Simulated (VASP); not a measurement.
Level of theory: HSE06 screened hybrid, VASP's PBE PAW potentials (set 64) (plane waves; VASP).

VASP input:

### KPOINTS
```
K-points
0
Gamma
  1 1 1
0 0 0
```

### INCAR
```
AEXX = 0.25
ENCUT = 400   # plane-wave cut-off (eV)
EDIFF = 1E-5   # SCF stop (eV)
ISIF = 0
ISYM = 0
ISPIN = 2
LWAVE = F
PREC = Normal
SIGMA = 0.05
LHFCALC = T
NELM = 50   # most electronic steps
LORBIT = 10
MAGMOM = 72*0.0139
LASPH = T
PRECFOCK = Fast
LREAL = Auto   # projection in real space or not
NELMIN = 4
GGA = PE
ISMEAR = 0
SYSTEM = Al35MgN36
HFSCREEN = 0.2
LCHARG = F
ALGO = Normal
NUPDOWN = 1
```

POSCAR:
```
Al35MgN36
1
    4.6932676572    -8.1289780182     0.0000000000
    4.6932676572     8.1289780182     0.0000000000
    0.0000000000     0.0000000000    10.0192026154
Al N Mg
35 36 1
Direct
  0.2219951566   0.1107300256   0.2495682781
  0.1103447409   0.2211574448   0.9993259165
  0.2220382003   0.1108285276   0.7490045633
  0.1097310887   0.2215595899   0.4991987323
  0.2201574247   0.4433698708   0.2488437209
  0.1103137200   0.5556941284   0.9993008931
  0.2212977062   0.4437695033   0.7510363355
  0.1097235734   0.5543487695   0.4992696022
  0.2220454153   0.7776628333   0.2495630760
  0.1110121098   0.8886974769   0.9995399747
  0.2221495261   0.7773581414   0.7490058882
  0.1108244042   0.8884246468   0.4993793077
  0.5553346349   0.1108635609   0.2501226780
  0.4441174468   0.2212164583   0.9994050368
  0.5554192856   0.1107168066   0.7492882329
  0.4449804269   0.2216270056   0.4992657010
  0.5560165974   0.4433204260   0.2491585333
  0.4442698012   0.5553280721   0.9984166197
  0.5554446590   0.4436532890   0.7510085393
  0.5562080054   0.7790494324   0.2490807853
  0.4441687524   0.8893375423   0.9994784668
  0.5555832516   0.7779077913   0.7510235832
  0.4450413436   0.8893835272   0.4992502607
  0.8887392823   0.1107960174   0.2500284158
  0.7777266168   0.2221515442   0.9998155590
  0.8885765629   0.1107976378   0.7491608686
  0.7775122129   0.2218622874   0.4987444511
  0.8887075946   0.4444945572   0.2500626496
  0.7783815331   0.5556361512   0.9995398968
  0.8884613290   0.4440620152   0.7492240713
  0.7774134621   0.5543449526   0.4993254135
  0.8888301453   0.7776884648   0.2496732017
  0.7784770270   0.8893720640   0.9994352119
  0.8885008279   0.7773469577   0.7491992681
  0.7775007965   0.8893022404   0.4993582517
  0.2218714254   0.1106005659   0.4415227639
  0.1103442056   0.2206569022   0.1902247957
  0.2219625857   0.1106091935   0.9407524113
  0.1106536921   0.2216371178   0.6915264835
  0.2059268468   0.4360867132   0.4365468661
  0.1102328271   0.5561365203   0.1901645365
  0.2203706475   0.4434409752   0.9434362468
  0.1105787890   0.5551900523   0.6916100473
  0.2219420208   0.7773998377   0.4415255492
  0.1109510044   0.8886493860   0.1910587023
  0.2220508818   0.7778215050   0.9407268663
  0.1108548800   0.8884371520   0.6911814582
  0.5550145728   0.1105630561   0.4413718632
  0.4435958874   0.2207455392   0.1903209382
  0.5558558432   0.1111310706   0.9409710362
  0.4441771693   0.2215054456   0.6915785742
  0.5627606196   0.4362784012   0.4369047544
  0.4441112827   0.5552410898   0.1917055006
  0.5561862959   0.4434155620   0.9434308068
  0.4440428635   0.5550726099   0.7064023789
  0.5628810669   0.7926061816   0.4368153143
  0.4436816261   0.8892617754   0.1903653875
  0.5562337642   0.7791733957   0.9434396497
  0.4442915978   0.8887093105   0.6915650854
  0.8885828877   0.1104621521   0.4412924004
  0.7776928412   0.2221502125   0.1914823461
  0.8885662843   0.1111456923   0.9408401255
  0.7775454423   0.2219398922   0.6909283280
  0.8885795348   0.4443916655   0.4413222697
  0.7786951186   0.5561048782   0.1904199188
  0.8884983941   0.4440032294   0.9409045729
  0.7775495675   0.5552067883   0.6916284564
  0.8886733425   0.7774453519   0.4416127491
  0.7788842334   0.8892581717   0.1902944068
  0.8890546871   0.7777663938   0.9409096831
  0.7776904949   0.8886901690   0.6916480939
  0.4436871141   0.5548782844   0.4976846486
```

POTCAR, in this order: Al N Mg (PBE.64 set). Program: vasp_gam. Read from the step before: WAVECAR.

Output of the run:

### OSZICAR
```
       N       E                     dE             d eps       ncg     rms          rms(c)
DAV:   1    -0.619841836120E+03   -0.61984E+03   -0.17590E+01   860   0.850E+00    0.489E+01
DAV:   2    -0.619987563069E+03   -0.14573E+00   -0.46161E-01   870   0.174E+00    0.338E+01
DAV:   3    -0.619970340817E+03    0.17222E-01   -0.11027E-01   798   0.901E-01    0.211E+01
DAV:   4    -0.619962880322E+03    0.74605E-02   -0.26151E-02   824   0.419E-01    0.124E+01
DAV:   5    -0.619958529211E+03    0.43511E-02   -0.40530E-03   808   0.165E-01    0.730E+00
DAV:   6    -0.619957102031E+03    0.14272E-02   -0.14364E-03   803   0.883E-02    0.427E+00
DAV:   7    -0.619956720945E+03    0.38109E-03   -0.81569E-04   803   0.629E-02    0.247E+00
DAV:   8    -0.619956707698E+03    0.13247E-04   -0.73334E-04   846   0.513E-02    0.139E+00
DAV:   9    -0.619956736152E+03   -0.28454E-04   -0.47377E-04   862   0.446E-02    0.778E-01
DAV:  10    -0.619956734840E+03    0.13121E-05   -0.29320E-04   859   0.401E-02    0.455E-01
DAV:  11    -0.619956727237E+03    0.76028E-05   -0.10148E-04   779   0.257E-02    0.263E-01
DAV:  12    -0.619956719343E+03    0.78940E-05   -0.26672E-05   667   0.136E-02
   1 F= -.61995672E+03 E0= -.61995672E+03  d E =-.151600E-09  mag=     1.0000
```

OUTCAR:
```
------------------------ aborting loop because EDIFF is reached ----------------------------------------
  volume of cell :      764.49
      direct lattice vectors                 reciprocal lattice vectors
     4.693267657 -8.128978018  0.000000000     0.106535582 -0.061508347  0.000000000
     4.693267657  8.128978018  0.000000000     0.106535582  0.061508347  0.000000000
     0.000000000  0.000000000 10.019202615     0.000000000  0.000000000  0.099808342
  FREE ENERGIE OF THE ION-ELECTRON SYSTEM (eV)
  ---------------------------------------------------
  free  energy   TOTEN  =      -619.9567193431 eV

  energy  without entropy=     -619.9567193430  energy(sigma->0) =     -619.95671934

  exchange ACFDT corr.  =         0.00000000  see jH, gK, PRB 81, 115126

 total charge

# of ion       s       p       d       tot
------------------------------------------
    1        0.412   0.447   0.000   0.859
    2        0.413   0.450   0.000   0.863
    3        0.412   0.448   0.000   0.860
    4        0.415   0.456   0.000   0.871
    5        0.412   0.448   0.000   0.860
    6        0.413   0.450   0.000   0.863
    7        0.413   0.452   0.000   0.865
    8        0.415   0.456   0.000   0.871
    9        0.412   0.447   0.000   0.859
   10        0.412   0.447   0.000   0.859
   11        0.412   0.448   0.000   0.860
   12        0.413   0.448   0.000   0.861
   13        0.412   0.447   0.000   0.858
   14        0.413   0.450   0.000   0.863
   15        0.412   0.448   0.000   0.860
   16        0.415   0.456   0.000   0.871
   17        0.412   0.448   0.000   0.860
   18        0.408   0.441   0.000   0.849
   19        0.413   0.452   0.000   0.865
   20        0.412   0.448   0.000   0.860
   21        0.413   0.450   0.000   0.863
   22        0.413   0.452   0.000   0.865
   23        0.415   0.456   0.000   0.871
   24        0.412   0.447   0.000   0.858
   25        0.411   0.447   0.000   0.859
   26        0.412   0.448   0.000   0.860
   27        0.411   0.445   0.000   0.856
   28        0.412   0.447   0.000   0.858
   29        0.413   0.450   0.000   0.863
   30        0.412   0.448   0.000   0.860
   31        0.415   0.456   0.000   0.871
   32        0.412   0.447   0.000   0.859
   33        0.413   0.450   0.000   0.863
   34        0.412   0.448   0.000   0.860
   35        0.415   0.456   0.000   0.871
   36        1.229   2.589   0.000   3.818
   37        1.230   2.591   0.000   3.822
   38        1.229   2.592   0.000   3.821
   39        1.229   2.591   0.000   3.820
   40        1.235   2.587   0.000   3.822
   41        1.230   2.592   0.000   3.822
   42        1.232   2.589   0.000   3.821
   43        1.229   2.591   0.000   3.820
   44        1.229   2.589   0.000   3.818
   45        1.229   2.595   0.000   3.823
   46        1.229   2.592   0.000   3.821
   47        1.229   2.592   0.000   3.821
   48        1.230   2.599   0.000   3.830
   49        1.230   2.592   0.000   3.822
   50        1.229   2.595   0.000   3.824
   51        1.229   2.591   0.000   3.821
   52        1.235   2.587   0.000   3.822
   53        1.228   2.580   0.000   3.808
   54        1.232   2.589   0.000   3.821
   55        1.244   2.554   0.000   3.798
   56        1.235   2.588   0.000   3.822
   57        1.230   2.592   0.000   3.822
   58        1.232   2.589   0.000   3.821
   59        1.229   2.591   0.000   3.821
   60        1.230   2.599   0.000   3.830
   61        1.229   2.592   0.000   3.820
   62        1.229   2.595   0.000   3.824
   63        1.229   2.591   0.000   3.820
   64        1.230   2.599   0.000   3.830
   65        1.230   2.592   0.000   3.822
   66        1.229   2.595   0.000   3.824
   67        1.229   2.591   0.000   3.821
   68        1.229   2.589   0.000   3.818
   69        1.230   2.592   0.000   3.822
   70        1.229   2.592   0.000   3.822
   71        1.229   2.591   0.000   3.821
   72        0.187   0.213   0.075   0.476
--------------------------------------------------
tot         58.926 109.204   0.075 168.206

 magnetization (x)

# of ion       s       p       d       tot
------------------------------------------
    1       -0.001  -0.001   0.000  -0.001
    2       -0.001  -0.000   0.000  -0.001
    3       -0.001  -0.000   0.000  -0.001
    4       -0.001  -0.001   0.000  -0.001
    5       -0.001   0.000   0.000  -0.000
    6       -0.001  -0.000   0.000  -0.001
    7       -0.002  -0.002   0.000  -0.004
    8       -0.001  -0.001   0.000  -0.001
    9       -0.001  -0.001   0.000  -0.001
   10       -0.000  -0.001   0.000  -0.001
   11       -0.001  -0.000   0.000  -0.001
   12       -0.000  -0.000   0.000  -0.001
   13       -0.001  -0.001   0.000  -0.001
...
```
(Selected blocks of OUTCAR.)

File OUTCAR:
```
 val. band max:        5.1461576454   @ k =   0.0000   0.0000   0.0000

 cond. band min:       5.5844101153   @ k =   0.0000   0.0000   0.0000


 Fermi energy:         5.3823597245

 spin component 1

 k-point     1 :       0.0000    0.0000    0.0000
  band No.  band energies     occupation
      1     -11.6262      1.00000
      2     -10.7229      1.00000
      3     -10.6558      1.00000
      4     -10.3481      1.00000
      5     -10.3478      1.00000
      6     -10.3467      1.00000
      7     -10.3412      1.00000
      8     -10.3400      1.00000
      9     -10.2800      1.00000
     10      -9.6813      1.00000
     11      -9.6808      1.00000
     12      -9.6756      1.00000
     13      -9.6673      1.00000
     14      -9.6667      1.00000
     15      -9.6602      1.00000
     16      -9.6443      1.00000
     17      -9.6351      1.00000
     18      -9.6343      1.00000
     19      -9.5743      1.00000
     20      -9.5720      1.00000
     21      -9.4588      1.00000
     22      -9.2456      1.00000
     23      -9.1254      1.00000
     24      -9.1250      1.00000
     25      -9.0746      1.00000
     26      -9.0532      1.00000
     27      -9.0082      1.00000
     28      -8.9650      1.00000
     29      -8.8855      1.00000
     30      -8.8848      1.00000
     31      -8.8524      1.00000
     32      -8.8410      1.00000
     33      -8.8405      1.00000
     34      -8.5935      1.00000
     35      -8.5478      1.00000
     36      -8.5419      1.00000
     37      -1.4142      1.00000
     38      -0.2611      1.00000
     39      -0.2507      1.00000
     40      -0.2503      1.00000
     41      -0.2121      1.00000
     42      -0.2098      1.00000
     43      -0.2084      1.00000
     44      -0.1646      1.00000
     45      -0.1488      1.00000
     46      -0.1483      1.00000
     47      -0.1467      1.00000
     48      -0.1448      1.00000
     49      -0.1434      1.00000
...
```

The supercell is sampled at Γ alone, which is coarse: total energies, pressure and levels can be off, energies of defects by several tenths of an eV.

The cell is a supercell with a defect, built from AlN (wurtzite): Mg_Al. The cell's shape and the atoms' positions come from a PBE relaxation and were held fixed here. The acceptor's hole is therefore spread over many nitrogen atoms. Relaxing the atoms under HSE06 from a distorted start can localise it on one nitrogen next to Mg, at a lower energy and with a deeper level.
